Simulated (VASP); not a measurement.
OSZICAR of a VASP run on ZrO2 (space group P2_1/c):

OSZICAR:
```
       N       E                     dE             d eps       ncg     rms          rms(c)
DAV:   1     0.959692215833E+03    0.95969E+03   -0.54251E+04  4446   0.172E+03
DAV:   2    -0.573314455067E+02   -0.10170E+04   -0.98347E+03  5470   0.479E+02
DAV:   3    -0.136265557409E+03   -0.78934E+02   -0.78565E+02  5857   0.127E+02
DAV:   4    -0.141874686647E+03   -0.56091E+01   -0.56048E+01  7132   0.274E+01
DAV:   5    -0.142123312293E+03   -0.24863E+00   -0.24861E+00  5764   0.444E+00    0.554E+01
DAV:   6    -0.120315840804E+03    0.21807E+02   -0.12179E+02  5611   0.503E+01    0.248E+01
DAV:   7    -0.120335256181E+03   -0.19415E-01   -0.91365E+00  6140   0.125E+01    0.133E+01
DAV:   8    -0.120264705023E+03    0.70551E-01   -0.75639E-01  5577   0.442E+00    0.118E+00
DAV:   9    -0.120262398156E+03    0.23069E-02   -0.14442E-01  5404   0.150E+00    0.711E-01
DAV:  10    -0.120262570510E+03   -0.17235E-03   -0.28051E-02  5476   0.908E-01    0.281E-01
DAV:  11    -0.120262950065E+03   -0.37956E-03   -0.24448E-03  5468   0.258E-01    0.612E-02
DAV:  12    -0.120262964558E+03   -0.14492E-04   -0.49276E-04  5428   0.993E-02    0.543E-02
DAV:  13    -0.120262952568E+03    0.11990E-04   -0.19649E-04  5220   0.688E-02    0.209E-02
DAV:  14    -0.120262951920E+03    0.64778E-06   -0.21501E-05  5836   0.248E-02    0.577E-03
DAV:  15    -0.120262952753E+03   -0.83288E-06   -0.19457E-06  5636   0.673E-03    0.329E-03
DAV:  16    -0.120262952582E+03    0.17158E-06   -0.58348E-07  4524   0.357E-03    0.889E-04
DAV:  17    -0.120262952514E+03    0.68008E-07   -0.35922E-08  3260   0.111E-03
   1 F= -.12026295E+03 E0= -.12026295E+03  d E =0.000000E+00
```

Task: Which electronic solver shows in the log?

Result: It is blocked Davidson (ALGO = Normal, or the opening steps of other solvers). The INCAR had ALGO = Normal.

Task: Can the final energy be trusted as converged?

Result: Self-consistency was reached. It stopped with EDIFF = 1E-7, NELM = 100 (PBEsol GGA, plane waves, VASP's PBE PAW potentials (set 64)).

The structure comes from a computed database's ZrO2 entry (P2_1/c). It was relaxed first.
